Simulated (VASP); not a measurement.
Elastic constants (GPa) of a crystal from PBEsol GGA, VASP's PBE PAW potentials (set 64) (VASP 6.6.1):

```
       xx     yy     zz    yz    xz    xy
--  -----  -----  -----  ----  ----  ----
xx  279.3   31.1   31.1   0.0   0.0   0.0
yy   31.1  279.3   31.1   0.0   0.0   0.0
zz   31.1   31.1  279.3   0.0   0.0   0.0
yz    0.0    0.0    0.0  16.5   0.0   0.0
xz    0.0    0.0    0.0   0.0  16.5   0.0
xy    0.0    0.0    0.0   0.0   0.0  16.5
```

The 4f electrons are frozen in the core of the lanthanide potential, so 4f levels, which can set the real gap, and their magnetism are missing. Finite-difference elastic constants of metals are sensitive to mesh and smearing; shear constants can be off by tens of GPa.

Question: Work out the Voigt, Reuss and Hill moduli, Young's modulus and Poisson's ratio.

Answer: All eigenvalues are positive (smallest 16.5 GPa), so the crystal is stable. K_V = (C11+C22+C33+2(C12+C13+C23))/9 = (837.9 + 2×93.3)/9 = 113.8 GPa; G_V = (837.9 − 93.3 + 3×49.5)/15 = 59.5 GPa. From the compliances, K_R = 113.8 GPa and G_R = 25.3 GPa. Hill: K = 113.8 GPa, G = 42.4 GPa, E = 9KG/(3K+G) = 113.2 GPa, ν = (3K−2G)/(2(3K+G)) = 0.334. K/G = 2.68, above Pugh's 1.75; universal anisotropy A^U = 6.79.

Question: With a density of 8.67 g/cm³, what are the mean sound speeds?

Answer: v_l = √((K+4G/3)/ρ) = 4.43 km/s and v_t = √(G/ρ) = 2.21 km/s. The crystal is TmS (space group Fm-3m), cubic.

The structure comes from a computed database's TmS entry (Fm-3m); how it stands against other phases isn't given here. It was relaxed first. The electron count is odd and the run is not spin-polarised, which forces a metal.
